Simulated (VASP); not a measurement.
Computed with PBEsol GGA, VASP's PBE PAW potentials (set 64) (plane waves; VASP).

Input for VASP

### INCAR
```
ALGO  =  Normal
EDIFF  =  1E-7
ENCUT  =  650
GGA  =  PS
IBRION  =  6
ISIF  =  3
ISMEAR  =  0
LASPH  =  .TRUE.
LCHARG  =  .FALSE.
LREAL  =  .FALSE.
LWAVE  =  .FALSE.
NELM  =  100
NFREE  =  2
NSW  =  1
POTIM  =  0.015
PREC  =  Accurate
SIGMA  =  0.05
SYSTEM  =  NaF
```

**KPOINTS**
```
Automatic mesh
0
Gamma
9 9 9
0 0 0
```

### POSCAR
```
NaF
3.2739040
  0.0000000000   0.7071068669   0.7071068669
  0.7071068669   0.0000000000   0.7071068669
  0.7071068669   0.7071068669   0.0000000000
Na F
1 1
Cartesian
  0.0000000000   0.0000000000   0.0000000000
  0.7071068669   0.7071068669   0.7071068669
```

POTCAR, in this order: Na_pv F (PBE.64 set). Program: vasp_std.

The run wrote:

File OUTCAR:
```
 ion  position               nearest neighbor table
   1  0.000  0.000  0.000-   2 2.31   2 2.31   2 2.31   2 2.31   2 2.31   2 2.31
   2  0.500  0.500  0.500-   1 2.31   1 2.31   1 2.31   1 2.31   1 2.31   1 2.31
  LATTYP: Found a face centered cubic cell.
 ALAT       =     4.6300000000
 Subroutine PRICEL returns:
 Original cell was already a primitive cell.
 Subroutine GETGRP returns: Found 48 space group operations
The static configuration has the point symmetry O_h .
The dynamic configuration has the point symmetry O_h .
 Subroutine INISYM returns: Found 48 space group operations
 Subroutine IBZKPT returns following result:
 Found     35 irreducible k-points:

 Following reciprocal coordinates:
            Coordinates               Weight
  0.000000  0.000000  0.000000      1.000000
  0.111111  0.000000  0.000000      8.000000
  0.222222  0.000000  0.000000      8.000000
  0.333333  0.000000  0.000000      8.000000
  0.444444  0.000000  0.000000      8.000000
  0.111111  0.111111  0.000000      6.000000
  0.222222  0.111111  0.000000     24.000000
  0.333333  0.111111  0.000000     24.000000
  0.444444  0.111111  0.000000     24.000000
...
```

### OUTCAR
```


   1 f  =    7.329103 THz    46.050111 2PiTHz  244.472552 cm-1    30.310720 meV

   2 f  =    7.329103 THz    46.050111 2PiTHz  244.472552 cm-1    30.310720 meV

   3 f  =    7.329103 THz    46.050111 2PiTHz  244.472552 cm-1    30.310720 meV

   4 f/i=    0.017782 THz     0.111729 2PiTHz    0.593150 cm-1     0.073541 meV

   5 f/i=    0.017782 THz     0.111729 2PiTHz    0.593150 cm-1     0.073541 meV

   6 f/i=    0.017782 THz     0.111729 2PiTHz    0.593150 cm-1     0.073541 meV

 ELASTIC MODULI CONTR FROM IONIC RELAXATION (kBar)
 Direction    XX          YY          ZZ          XY          YZ          ZX
 --------------------------------------------------------------------------------
 XX           0.0000      0.0000      0.0000      0.0000      0.0000      0.0000
 YY           0.0000      0.0000      0.0000      0.0000      0.0000      0.0000
 ZZ           0.0000      0.0000      0.0000      0.0000      0.0000      0.0000
 XY           0.0000      0.0000      0.0000      0.0000      0.0000      0.0000
 YZ           0.0000      0.0000      0.0000      0.0000      0.0000      0.0000
 ZX           0.0000      0.0000      0.0000      0.0000      0.0000      0.0000
 --------------------------------------------------------------------------------

 TOTAL ELASTIC MODULI (kBar)
 Direction    XX          YY          ZZ          XY          YZ          ZX
 --------------------------------------------------------------------------------
 XX        1044.1402    212.1739    212.1739      0.0000      0.0000     -0.0000
 YY         212.1739   1044.1402    212.1739      0.0000      0.0000      0.0000
 ZZ         212.1739    212.1739   1044.1402      0.0000      0.0000     -0.0000
 XY           0.0000      0.0000      0.0000    272.6462      0.0000      0.0000
 YZ           0.0000      0.0000      0.0000      0.0000    272.6462     -0.0000
 ZX          -0.0000      0.0000     -0.0000      0.0000     -0.0000    272.6462
 --------------------------------------------------------------------------------
```
(Selected blocks of OUTCAR.)

The compound is NaF in the rock salt structure. The cell was not relaxed at this level.
